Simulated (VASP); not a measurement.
Calculation: PBE GGA, VASP's PBE PAW potentials (set 64) (plane waves; VASP).

The input files of a VASP run:

### POSCAR
```
Pt(210) slab
25.8226240
  0.1881382850   0.0000000000   0.0000000000
  0.1254255364   0.1402299935   0.0000000000
  0.0000000000   0.0000000000   1.0000000113
Pt
12
Cart
  0.1085184666   0.0485309300   0.3185586541
  0.2042686002   0.0913516883   0.3427746774
  0.3003634079   0.1343265895   0.3764733628
  0.0779721805   0.0348702166   0.4158262141
  0.1715958476   0.0767399902   0.4476891521
  0.2665128041   0.1191881404   0.4832574028
  0.0470510174   0.0210418531   0.5167426084
  0.1419679739   0.0634900033   0.5523108591
  0.2355916409   0.1053597769   0.5841737972
  0.0132004136   0.0059034040   0.6235266484
  0.1092952213   0.0488783052   0.6572253339
  0.2050453549   0.0916990635   0.6814413572
```

### KPOINTS
```
Automatic mesh
0
Gamma
8 8 1
0 0 0
```

**INCAR**
```
SYSTEM=Pt(210) slab
PREC=Normal; ENCUT=400; LREAL=.False.
LASPH=.True.
EDIFF=1E-6; NELM=100; NELMIN=4
ALGO=Normal; LMAXMIX=6
ISMEAR=1; SIGMA=0.1
GGA=PE
LWAVE=.False.; LCHARG=.False.; LORBIT=11
LVHAR=.True.
DIPOL=0.5 0.5 0.5
LDIPOL=.True.; IDIPOL=3
```

POTCAR, in this order: Pt (PBE.64 set). Program: vasp_std. Read from the step before: WAVECAR.

What VASP printed:

OSZICAR:
```
       N       E                     dE             d eps       ncg     rms          rms(c)
DAV:   1    -0.690134870141E+02   -0.69013E+02   -0.64314E-04  3352   0.132E-01    0.141E-01
DAV:   2    -0.690182962547E+02   -0.48092E-02   -0.21082E-02  3744   0.687E-01    0.774E-01
DAV:   3    -0.690133436814E+02    0.49526E-02   -0.15230E-02  4048   0.575E-01    0.101E-01
DAV:   4    -0.690132745888E+02    0.69093E-04   -0.44903E-04  3288   0.106E-01    0.975E-03
DAV:   5    -0.690132784687E+02   -0.38799E-05   -0.23320E-05  3776   0.193E-02    0.704E-03
DAV:   6    -0.690132782116E+02    0.25711E-06   -0.13239E-06  1864   0.698E-03
   1 F= -.69013278E+02 E0= -.69011785E+02  d E =-.448102E-02
```

### OUTCAR
```
------------------------ aborting loop because EDIFF is reached ----------------------------------------
  FORCE on cell =-STRESS in cart. coord.  units (eV):
  Direction    XX          YY          ZZ          XY          YZ          ZX
  --------------------------------------------------------------------------------------
  Total       -8.0398224     -4.9305041     -0.8150719     -1.7381618     -0.0714579     -0.1597821
  in kB      -28.3555336    -17.3893237     -2.8746654     -6.1302978     -0.2520239     -0.5635333
  external PRESSURE =     -16.2065076 kB  Pullay stress =       0.0000000 kB
  volume of cell :      454.28
      direct lattice vectors                 reciprocal lattice vectors
     4.858224195  0.000000000  0.000000000     0.205836528 -0.184105813  0.000000000
     3.238816467  3.621106395  0.000000000     0.000000000  0.276158690  0.000000000
     0.000000000  0.000000000 25.822624291     0.000000000  0.000000000  0.038725731
 POSITION                                       TOTAL-FORCE (eV/Angst)
 -----------------------------------------------------------------------------------
      2.80223      1.25320      8.22602         0.009013      0.004031      0.025983
      5.27475      2.35894      8.85134         0.001834      0.000820      0.025867
      7.75617      3.46867      9.72153         0.007122      0.003185      0.018276
      2.01345      0.90044     10.73772         0.002529      0.001131      0.012051
      4.43106      1.98163     11.56051         0.002390      0.001069      0.014480
      6.88206      3.07775     12.47897        -0.000679     -0.000304     -0.003164
      1.21498      0.54336     13.34365         0.000679      0.000304      0.003164
      3.66599      1.63948     14.26212        -0.002390     -0.001069     -0.014480
      6.08359      2.72067     15.08490        -0.002529     -0.001131     -0.012051
      0.34087      0.15244     16.10109        -0.007122     -0.003185     -0.018276
      2.82229      1.26217     16.97128        -0.001834     -0.000820     -0.025867
      5.29481      2.36791     17.59660        -0.009013     -0.004031     -0.025983
 -----------------------------------------------------------------------------------
    total drift:                                0.000000      0.000000      0.000000
  FREE ENERGIE OF THE ION-ELECTRON SYSTEM (eV)
  ---------------------------------------------------
  free  energy   TOTEN  =       -69.0132782116 eV

  energy  without entropy=      -69.0087971898  energy(sigma->0) =      -69.01178454

 total charge

# of ion       s       p       d       tot
------------------------------------------
    1        0.642   0.360   8.081   9.083
    2        0.628   0.452   8.000   9.080
    3        0.631   0.532   8.004   9.167
    4        0.622   0.568   8.019   9.209
    5        0.617   0.553   8.021   9.191
    6        0.620   0.566   8.011   9.197
    7        0.620   0.566   8.011   9.197
    8        0.617   0.553   8.021   9.191
    9        0.622   0.568   8.019   9.209
   10        0.631   0.532   8.004   9.167
   11        0.628   0.452   8.000   9.080
   12        0.642   0.360   8.081   9.083
--------------------------------------------------
tot          7.519   6.062  96.274 109.855
```
(Selected blocks of OUTCAR.)

OUTCAR:
```
 val. band max:        1.2033306031   @ k =   0.3750   0.3750   0.0000

 cond. band min:       1.2081328467   @ k =   0.5000   0.1250   0.0000


 Fermi energy:         1.2055918208

 k-point     1 :       0.0000    0.0000    0.0000
  band No.  band energies     occupation
      1      -8.1660      2.00000
      2      -7.0773      2.00000
      3      -5.7444      2.00000
      4      -5.1713      2.00000
      5      -4.7569      2.00000
      6      -4.4797      2.00000
      7      -4.4326      2.00000
      8      -4.0953      2.00000
      9      -4.0661      2.00000
     10      -4.0648      2.00000
     11      -3.7769      2.00000
     12      -3.7318      2.00000
     13      -3.6780      2.00000
     14      -3.5914      2.00000
     15      -3.5513      2.00000
     16      -3.5015      2.00000
     17      -3.3323      2.00000
     18      -3.1137      2.00000
     19      -3.0649      2.00000
     20      -3.0366      2.00000
     21      -3.0001      2.00000
     22      -2.9523      2.00000
     23      -2.6769      2.00000
     24      -2.6634      2.00000
     25      -2.5712      2.00000
     26      -2.5680      2.00000
     27      -2.4023      2.00000
     28      -2.3754      2.00000
     29      -2.2456      2.00000
     30      -2.1056      2.00000
     31      -1.9923      2.00000
     32      -1.9057      2.00000
     33      -1.7145      2.00000
     34      -1.4678      2.00000
     35      -1.4182      2.00000
     36      -1.1752      2.00000
     37      -0.8744      2.00000
     38      -0.8640      2.00000
     39      -0.7350      2.00000
     40      -0.6579      2.00000
     41      -0.5939      2.00000
     42      -0.5489      2.00000
     43      -0.4471      2.00000
     44      -0.4074      2.00000
     45      -0.1741      2.00000
     46      -0.1559      2.00000
     47      -0.1207      2.00000
     48      -0.0350      2.00000
     49       0.0400      2.00000
     50       0.1459      2.00000
     51       0.2510      2.00000
...
```

Unless said otherwise, spin-orbit coupling is left out, though it shifts the bands of the heavy elements here.

The cell is a thin slab with vacuum, built from Pt (fcc): (210) face.
